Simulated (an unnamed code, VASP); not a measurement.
# Li12Ca4Si23O56 (glassy 70SiO2-12CaO-18Li2O (mol %)): VASP beside the unnamed code, part 2 of 2

Wanted: the spread between two codes on one cell, functional and k mesh. Of the first pair: The structure shown is the start of the unnamed-code relaxation below; VASP solves that cell, so the two are compared at the walk's first step.

VASP 6.6.1 and the unnamed code.

So far. Step 3 (VASP: single point, revPBE, start cell, pair 1): The run ends at a pressure of 6.63 GPa, with forces up to 3.3 eV/Å.

## Step 6: VASP: single point, revPBE, relaxed cell, pair 2

Level of this step: revPBE; plane waves and PAW (Si, Ca_sv, Li_sv, O) (VASP).

The same cell, functional and mesh now go to VASP, with its own data sets.

INCAR

```
SYSTEM = Li12Ca4Si23O56
PREC = Accurate
ENCUT = 750
EDIFF = 1E-06
NELM = 120
ISMEAR = 0
SIGMA = 0.01
LREAL = Auto
ALGO = Normal
GGA = RE
NBANDS = 320
LORBIT = 11
LWAVE = .FALSE.
LCHARG = .FALSE.
ISIF = 2
LASPH = .TRUE.
GGA_COMPAT = .FALSE.
EFERMI = MIDGAP
NCORE = 2
```

POSCAR

```
Li12Ca4Si23O56
1.0
   10.8837330000      0.0184870000     -0.0997920000
    0.0184870000     10.7120990000     -0.0158120000
   -0.0997920000     -0.0158120000     10.7528230000
Si Ca Li O
23 4 12 56
Direct
    0.4568700000      0.2785300000      0.7575200000
    0.6774900000      0.1087200000      0.8792000000
    0.2310300000      0.1394500000      0.1116400000
    0.6782400000      0.2709500000      0.2923600000
    0.3967300000      0.8315700000      0.8008500000
    0.4358800000      0.3363800000      0.1850700000
    0.9358700000      0.8422300000      0.9058500000
    0.7776700000      0.5930400000      0.9163200000
    0.6388100000      0.2454400000      0.5540800000
    0.2396400000      0.0460500000      0.3729700000
    0.7892700000      0.9403600000      0.6676100000
    0.1425900000      0.3124900000      0.4504800000
    0.7707800000      0.5369700000      0.2051100000
    0.1411500000      0.7034100000      0.7943100000
    0.2014800000      0.7252500000      0.1898500000
    0.5184600000      0.4709100000      0.9320900000
    0.2586000000      0.0839700000      0.8141900000
    0.4344800000      0.7229300000      0.0423000000
    0.6318300000      0.7103400000      0.6748600000
    0.3748700000      0.8025800000      0.4143200000
    0.0518800000      0.4819100000      0.2182500000
    0.0311200000      0.4562600000      0.9140800000
    0.6233700000      0.7661900000      0.2773100000
    0.0652000000      0.9221600000      0.6009300000
    0.9703400000      0.9624600000      0.2284400000
    0.9515900000      0.2038800000      0.7104500000
    0.4203500000      0.4927800000      0.4876600000
    0.1799600000      0.6121000000      0.5383400000
    0.7330200000      0.9203100000      0.0804500000
    0.6920100000      0.0174100000      0.3759300000
[... 59 atom lines left out ...]
    0.5264800000      0.8019300000      0.3891900000
    0.7426900000      0.5930700000      0.0693400000
    0.6347500000      0.0322900000      0.9982200000
    0.7006500000      0.6705400000      0.8059000000
    0.2156400000      0.4204300000      0.5332300000
    0.0663600000      0.3315100000      0.8387100000
```

KPOINTS

```
Automatic mesh
0
Gamma
1 1 1
0 0 0
```

The projector-augmented-wave data sets are Si, Ca_sv, Li_sv and O (PBE family, release 64).

Run with:

```sh
$ mpirun -np 8 vasp_gam
```

Log:

```text
[banner, memory and clock lines left out]
running    8 mpi-ranks, on    1 nodes
[...]
[... a notice as in an earlier step ...]

 LDA part: xc-table for (Slater+PW92), standard interpolation
 POSCAR, INCAR and KPOINTS ok, starting setup
[...]
entering main loop
       N       E                     dE             d eps       ncg     rms          rms(c)
DAV:   1     0.664187355435E+04    0.66419E+04   -0.34887E+05   640   0.214E+03
DAV:   2    -0.296902558656E+02   -0.66716E+04   -0.63659E+04   792   0.497E+02
DAV:   3    -0.706866486824E+03   -0.67718E+03   -0.67236E+03   744   0.170E+02
DAV:   4    -0.746081043843E+03   -0.39215E+02   -0.39028E+02   960   0.338E+01
[...]
DAV:  18    -0.659442590823E+03   -0.11302E-05   -0.37815E-05   808   0.129E-02    0.126E-02
DAV:  19    -0.659442592331E+03   -0.15081E-05   -0.81466E-06   680   0.987E-03    0.586E-03
DAV:  20    -0.659442592558E+03   -0.22694E-06   -0.54645E-06   696   0.668E-03
   1 F= -.65944259E+03 E0= -.65944259E+03  d E =0.000000E+00
```

From OUTCAR (step 6):

```text
  Total       -1.4895173     -1.6547726     -1.8487814      0.1287042      0.1531500     -0.0865630
  in kB       -1.9037957     -2.1150133     -2.3629816      0.1645006      0.1957454     -0.1106387
  external PRESSURE =      -2.1272635 kB  Pullay stress =       0.0000000 kB

 POSITION                                       TOTAL-FORCE (eV/Angst)
 -----------------------------------------------------------------------------------
      4.90201      2.98011      8.09548        -0.047564      0.002823     -0.014230
      7.28789      1.16324      9.38455        -0.052543      0.026956     -0.049062
      2.50591      1.49631      1.17519         0.063958      0.001037     -0.026156
      7.35762      2.91036      3.07173        -0.000580      0.019238     -0.038194
[...]
7.70938      3.50174      0.18646         0.013462     -0.001253     -0.004399
      7.59026      5.61983      4.98259         0.024413     -0.017183     -0.032710
     10.14450      1.43554     10.63293        -0.006222     -0.010055     -0.006440
      5.20900      0.08623      6.03737        -0.016923     -0.025218      0.009765
      5.11059      0.16689      0.17870        -0.023971     -0.008252      0.005218
      8.19293      3.84154      8.46833         0.027032      0.004552      0.022590
      9.93214     10.19083     -0.00561        -0.011855      0.010252     -0.025308
      5.17627      6.58259     10.16551         0.009031     -0.004605      0.021571
      0.23961      2.74499      5.63542         0.003754      0.005170     -0.017052
[...]
-----------------------------------------------------------------------------------
    total drift:                                0.007581     -0.051798      0.027242

  FREE ENERGIE OF THE ION-ELECTRON SYSTEM (eV)
  ---------------------------------------------------
  free  energy   TOTEN  =      -659.4425925577 eV

  energy  without entropy=     -659.4425925577  energy(sigma->0) =     -659.44259256

[... 1 part as in an earlier step ...]

[... 2 further parts left out ...]
[key lines of the parts left out:]
E-fermi :   3.6492
```

The run ends at a pressure of -0.21 GPa, with forces up to 0.10 eV/Å.

## Step 7: Comparison

What differs besides the data sets and the points named for the pairs above, as far as they apply: the cutoff is 420 eV in the unnamed code and 750 eV in VASP (PREC = Accurate, projectors in real space). Total energies have different zeros and are not compared.

The two programs side by side:

```
              quantity  unnamed  VASP  difference
        pressure (GPa)    0.02  -0.21       +0.24
gap on the k mesh (eV)   4.429  4.430      -0.001
```

Forces on 7 of the 95 atoms, those with the largest forces and the largest differences (eV/Å; atoms numbered as in POSCAR):

```
atom        unnamed x, y, z           VASP x, y, z
 Si2  -0.011, -0.001, 0.007  -0.053, 0.027, -0.049
 Si3    0.009, 0.009, 0.006   0.064, 0.001, -0.026
 Si6  0.010, -0.005, -0.011  0.006, -0.047, -0.094
 Si9   -0.005, 0.013, 0.000  -0.041, 0.066, -0.008
Si12   0.004, 0.003, -0.002   0.027, 0.000, -0.057
Si14   0.005, -0.004, 0.006   0.055, -0.034, 0.053
Ca25  -0.010, 0.005, -0.013   -0.076, 0.031, 0.010
```

The forces differ by 22 meV/Å r.m.s., where the r.m.s. force is 0.006 eV/Å in the unnamed code and 0.024 eV/Å in VASP: the atoms lie near their places of rest in the unnamed code, so a percentage would say little (all taken over all components). A gap on the mesh is an upper bound, since the band edges may lie between its points.

## Step 8: Outcome

```
r.m.s. force difference (single point, revPBE, start cell, pair 1)   : 2.1 % of the r.m.s. force
r.m.s. force difference (single point, revPBE, relaxed cell, pair 2) : 22 meV/Å
```

In words: The r.m.s. force difference is 22 meV/Å (single point, revPBE, relaxed cell, pair 2), beyond the 12 meV/Å picked in this series as the mark of a large difference. What causes the difference of the single point, revPBE, relaxed cell, pair 2 pair stays open here. How closely two codes agree says nothing of how well the functional describes the real material.

[Lines on the potential files, build, host, timing and source positions are cut from VASP's logs without a mark.]

[Logs are printed without paths, hosts, clocks, repeated set-up lines and the standing remarks that a program may print on its own settings, such as how far it seeks lower states.]

[Hosts, paths, dates, database ids (printed as entryN), source tags and the programs' standing remarks are cut or masked in the printed files.]

[VASP runs that did not converge can be left out without a line of their own.]
